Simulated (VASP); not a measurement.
Level of theory: LDA (Ceperley-Alder, Perdew-Zunger), VASP's LDA PAW potentials (set 64) (plane waves; VASP 6.6.1).

VASP ran on this input.

### POSCAR
```
CsPbI3
1
    6.3793070000     0.0000000000     0.0000000000
    0.0000000000     6.3793070000     0.0000000000
    0.0000000000     0.0000000000     6.3793070000
Cs Pb I
1 1 3
Direct
  0.5000000000   0.5000000000   0.5000000000
  0.0000000000   0.0000000000   0.0000000000
  0.0000000000   0.0000000000   0.5000000000
  0.5000000000   0.0000000000   0.0000000000
  0.0000000000   0.5000000000   0.0000000000
```

### KPOINTS
```
Automatic mesh
0
Gamma
8 8 8
0.5 0.5 0.5
```

### INCAR
```
ALGO  =  Normal
EDIFF  =  1E-6
ENCUT  =  210
ISIF  =  2
ISMEAR  =  0
LASPH  =  .TRUE.
LCHARG  =  .FALSE.
LMAXMIX  =  4
LREAL  =  .FALSE.
LWAVE  =  .FALSE.
NELM  =  100
PREC  =  Accurate
SIGMA  =  0.02
SYSTEM  =  CsPbI3
```

POTCAR, in this order: Cs_sv Pb_d I (LDA.64 set). Program: vasp_std.

**Question.** What will the output report for the number of irreducible k-points (NKPTS), largest plane-wave count, number of space-group operations, FFT grid (NGX, NGY, NGZ)?

**Answer.** 
- number of irreducible k-points (NKPTS): 20
- largest plane-wave count: 1809
- number of space-group operations: 48
- FFT grid (NGX, NGY, NGZ): 30 × 30 × 30

The structure comes from a computed database's CsPbI3 entry; how it stands against other phases isn't given here. The cell was not relaxed at this level. The run is one of a series of settings (ENCUT = 210, GGA removed, KPOINTS 8×8×8 Γ-centred mesh shifted by (0.5, 0.5, 0.5), POTCAR Cs_sv Pb_d I (LDA.64 set) against the base run), some of them coarse on purpose.
